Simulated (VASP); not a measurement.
Computed with PBE GGA, VASP's PBE PAW potentials (set 64) (plane waves; VASP).

Input for VASP

**POSCAR**
```
Sr(100) slab
1
    4.2563446135     0.0000000000     0.0000000000
    0.0000000000     4.2563446135     0.0000000000
    0.0000000000     0.0000000000    32.9085873592
Sr
6
Direct
  1.0000000000   0.5000000000   0.2717981898
  0.5000000000   0.0000000000   0.3620685166
  1.0000000000   0.5000000000   0.4540838753
  0.5000000000   0.0000000000   0.5459161247
  1.0000000000   0.5000000000   0.6379314834
  0.5000000000   0.0000000000   0.7282018102
```

File KPOINTS:
```
Automatic mesh
0
Gamma
7 7 1
0 0 0
```

**INCAR**
```
SYSTEM = Sr(100) slab
PREC = Normal; ENCUT = 400; LREAL = .FALSE.
LASPH = .TRUE.
EDIFF = 1E-6; NELM = 100; NELMIN = 4
ALGO = Normal; LMAXMIX = 4
ISMEAR = 1; SIGMA = 0.1
GGA = PE
LWAVE = .FALSE.; LCHARG = .FALSE.; LORBIT = 11
LVHAR = .TRUE.
DIPOL = 0.5 0.5 0.5
LDIPOL = .TRUE.; IDIPOL = 3
```

POTCAR, in this order: Sr_sv (PBE.64 set). Program: vasp_std. Read from the step before: WAVECAR.

Output of the run:

### OSZICAR
```
       N       E                     dE             d eps       ncg     rms          rms(c)
DAV:   1    -0.904730804240E+01   -0.90473E+01   -0.24027E-04   944   0.293E-02    0.776E-02
DAV:   2    -0.904749360329E+01   -0.18556E-03   -0.23190E-03   952   0.864E-02    0.199E-01
DAV:   3    -0.904726051105E+01    0.23309E-03   -0.91272E-04   932   0.547E-02    0.214E-02
DAV:   4    -0.904725955126E+01    0.95979E-06   -0.24771E-05   776   0.987E-03    0.511E-03
DAV:   5    -0.904725983094E+01   -0.27968E-06   -0.17575E-06   624   0.291E-03
   1 F= -.90472598E+01 E0= -.90458443E+01  d E =-.424646E-02
```

OUTCAR:
```
------------------------ aborting loop because EDIFF is reached ----------------------------------------
  FORCE on cell =-STRESS in cart. coord.  units (eV):
  Direction    XX          YY          ZZ          XY          YZ          ZX
  --------------------------------------------------------------------------------------
  Total       -0.6627151     -0.6627151      0.0882422      0.0000000      0.0000000      0.0000000
  in kB       -1.7809618     -1.7809618      0.2371396      0.0000000      0.0000000      0.0000000
  external PRESSURE =      -1.1082613 kB  Pullay stress =       0.0000000 kB
  volume of cell :      596.19
      direct lattice vectors                 reciprocal lattice vectors
     4.256344613  0.000000000  0.000000000     0.234943382  0.000000000  0.000000000
     0.000000000  4.256344613  0.000000000     0.000000000  0.234943382  0.000000000
     0.000000000  0.000000000 32.908587359     0.000000000  0.000000000  0.030387205
 POSITION                                       TOTAL-FORCE (eV/Angst)
 -----------------------------------------------------------------------------------
      0.00000      2.12817      8.94449         0.000000      0.000000     -0.004752
      2.12817      0.00000     11.91516        -0.000000      0.000000      0.000042
      0.00000      2.12817     14.94326         0.000000     -0.000000     -0.019445
      2.12817      0.00000     17.96533         0.000000      0.000000      0.019445
      0.00000      2.12817     20.99342         0.000000      0.000000     -0.000042
      2.12817      0.00000     23.96409        -0.000000      0.000000      0.004752
 -----------------------------------------------------------------------------------
    total drift:                                0.000000      0.000000      0.000000
  FREE ENERGIE OF THE ION-ELECTRON SYSTEM (eV)
  ---------------------------------------------------
  free  energy   TOTEN  =        -9.0472598309 eV

  energy  without entropy=       -9.0430133666  energy(sigma->0) =       -9.04584434

 total charge

# of ion       s       p       d       tot
------------------------------------------
    1        2.074   5.693   0.110   7.877
    2        2.063   5.707   0.138   7.908
    3        2.065   5.706   0.133   7.904
    4        2.065   5.706   0.133   7.904
    5        2.063   5.707   0.138   7.908
    6        2.074   5.693   0.110   7.877
--------------------------------------------------
tot         12.405  34.214   0.760  47.379
```
(Selected blocks of OUTCAR.)

The cell is a thin slab with vacuum, built from Sr (fcc): (100) face.
